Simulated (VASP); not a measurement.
OSZICAR of a VASP run on HgI₂ (space group Cmc2_1):

File OSZICAR:
```
       N       E                     dE             d eps       ncg     rms          rms(c)
DAV:   1     0.318940664472E+03    0.31894E+03   -0.18853E+04  2232   0.115E+03
DAV:   2     0.144172565648E+02   -0.30452E+03   -0.29720E+03  2676   0.268E+02
DAV:   3    -0.942498594122E+01   -0.23842E+02   -0.23690E+02  2616   0.744E+01
DAV:   4    -0.992092556304E+01   -0.49594E+00   -0.49523E+00  2556   0.109E+01
DAV:   5    -0.992941295258E+01   -0.84874E-02   -0.84866E-02  2546   0.161E+00    0.142E+01
DAV:   6    -0.913933997406E+01    0.79007E+00   -0.16711E+00  2482   0.141E+01    0.107E+01
DAV:   7    -0.911387300757E+01    0.25467E-01   -0.74941E-01  2436   0.411E+00    0.646E+00
DAV:   8    -0.910957070000E+01    0.43023E-02   -0.73280E-02  2518   0.180E+00    0.166E+00
DAV:   9    -0.910522789527E+01    0.43428E-02   -0.10332E-02  2442   0.716E-01    0.704E-01
DAV:  10    -0.910507074089E+01    0.15715E-03   -0.31553E-03  2442   0.248E-01    0.363E-01
DAV:  11    -0.910522526672E+01   -0.15453E-03   -0.47316E-04  2490   0.117E-01    0.838E-02
DAV:  12    -0.910526186998E+01   -0.36603E-04   -0.68773E-05  2594   0.760E-02    0.282E-02
DAV:  13    -0.910526747644E+01   -0.56065E-05   -0.57866E-06  2432   0.147E-02    0.167E-02
DAV:  14    -0.910527158139E+01   -0.41050E-05   -0.42878E-06  2076   0.103E-02    0.754E-03
DAV:  15    -0.910527241890E+01   -0.83751E-06   -0.11671E-06  1730   0.749E-03
   1 F= -.10971882E+02 E0= -.10971882E+02  d E =-.198405E-10  mag=     0.0000    -0.0000    -0.0000
       N       E                     dE             ncg
       N       E                     dE             ncg
       N       E                     dE             ncg
       N       E                     dE             ncg
```

Question: Which electronic solver shows in the log?

Answer: It is blocked Davidson (ALGO = Normal, or the opening steps of other solvers). The INCAR had ALGO = Normal.

Question: How was spin treated?

Answer: With non-collinear spinors: mag has three components.

Question: Can the final energy be trusted as converged?

Answer: The run converged. It stopped with EDIFF = 1E-6, NELM = 100 (PBE GGA with D3 dispersion (Becke-Johnson damping) with spin-orbit coupling, plane waves, VASP's PBE PAW potentials (set 64)).

The structure comes from a measured HgI2 entry (Cmc2_1) of the Crystallography Open Database, whose conditions weren't checked. It was relaxed first.
